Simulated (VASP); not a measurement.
A convergence study with VASP on SiC (zinc blende): one setting is varied, all else stays as given below, so the limit is that of these other settings. The cell's lengths are 1 % over those of the tabulated start and one atom is moved, so it is off equilibrium.

```yaml
crystal:
  lattice:
    - [0.00000, 2.20180, 2.20180]
    - [2.20180, 0.00000, 2.20180]
    - [2.20180, 2.20180, 0.00000]
  atoms:
    - { symbol: Si, position: [0.00000, 0.00000, 0.00000] }
    - { symbol: C, position: [0.23624, 0.26376, 0.26376] }
```

Computed with PBE GGA, VASP's PBE PAW potentials (set 64) (plane waves; VASP). The tightest run used: 1000 eV cut-off, 12×12×12 Γ-centred mesh, Gaussian smearing of 0.050 eV, potentials Si C.

Gaps are read on the run's mesh, which can miss a band edge.

Problem. The settings run are ENCUT = 250; ENCUT = 300; ENCUT = 350; ENCUT = 400; ENCUT = 450; ENCUT = 500; ENCUT = 550; ENCUT = 600; ENCUT = 650; ENCUT = 700; ENCUT = 750; ENCUT = 800; ENCUT = 850; ENCUT = 1000. From which on does the stress (every component) stay within 0.5 GPa of the tightest run?

Solution. From ENCUT = 450 on: it is off by 0.14 there and by no more than 0.5 in any finer run, while ENCUT = 400 is off by 1.07.
```
setting       E (eV/atom)  pressure (GPa)  gap on the mesh (eV)  plane waves  difference judged (GPa)
------------  -----------  --------------  --------------------  -----------  -----------------------
ENCUT = 250       -7.5076          -18.63                 1.022          202                    15.60
ENCUT = 300       -7.5148          -10.87                 1.082          263                     7.82
ENCUT = 350       -7.5153           -6.35                 1.106          332                     3.29
ENCUT = 400       -7.5146           -4.12                 1.100          399                     1.07
ENCUT = 450       -7.5134           -3.20                 1.100          477                     0.14
ENCUT = 500       -7.5124           -3.00                 1.101          560                     0.05
ENCUT = 550       -7.5123           -3.06                 1.101          642                     0.00
ENCUT = 600       -7.5129           -3.14                 1.101          725                     0.09
ENCUT = 650       -7.5136           -3.19                 1.102          821                     0.14
ENCUT = 700       -7.5143           -3.19                 1.102          934                     0.14
ENCUT = 750       -7.5148           -3.16                 1.102         1018                     0.11
ENCUT = 800       -7.5152           -3.13                 1.103         1113                     0.07
ENCUT = 850       -7.5154           -3.09                 1.103         1243                     0.03
ENCUT = 1000      -7.5155           -3.06                 1.103         1552                     0.00
```

Left out are rungs that failed or repeat a setting and relaxations that didn't move; long series are thinned to 24 rows.

The compound is SiC in the zinc blende structure. The cell was not relaxed at this level, it is distorted from the ideal structure.
